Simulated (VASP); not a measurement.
Elastic constants (GPa) of a crystal from PBEsol GGA, VASP's PBE PAW potentials (set 64) (VASP):

```
       xx     yy    zz    yz    xz    xy
--  -----  -----  ----  ----  ----  ----
xx  102.6   90.8  16.1   0.0   0.0   0.0
yy   90.8  102.6  16.1   0.0   0.0   0.0
zz   16.1   16.1  39.7   0.0   0.0   0.0
yz    0.0    0.0   0.0  30.0   0.0   0.0
xz    0.0    0.0   0.0   0.0  30.0   0.0
xy    0.0    0.0   0.0   0.0   0.0  85.3
```

Without a dispersion term in the relaxation, distances and binding between the weakly bound layers, chains or molecules are unreliable, and so is what depends on them. The k-mesh was 5×5×4.

### Question
Work out the Voigt, Reuss and Hill moduli, Young's modulus and Poisson's ratio.

### Answer
All eigenvalues are positive (smallest 11.8 GPa), so the crystal is stable against small homogeneous strains. K_V = (C11+C22+C33+2(C12+C13+C23))/9 = (244.9 + 2×123.0)/9 = 54.5 GPa; G_V = (244.9 − 123.0 + 3×145.3)/15 = 37.2 GPa. From the compliances, K_R = 34.4 GPa and G_R = 17.0 GPa. Hill: K = 44.4 GPa, G = 27.1 GPa, E = 9KG/(3K+G) = 67.6 GPa, ν = (3K−2G)/(2(3K+G)) = 0.247. K/G = 1.64, below Pugh's 1.75; universal anisotropy A^U = 6.51.

### Question
With a density of 6.51 g/cm³, what are the mean sound speeds?

### Answer
v_l = √((K+4G/3)/ρ) = 3.52 km/s and v_t = √(G/ρ) = 2.04 km/s. The crystal is SnO (space group P4/nmm), tetragonal.

The structure comes from a measured SnO entry (P4/nmm) of the Crystallography Open Database, whose conditions weren't checked. It was relaxed first, which changed the volume by -5 %.
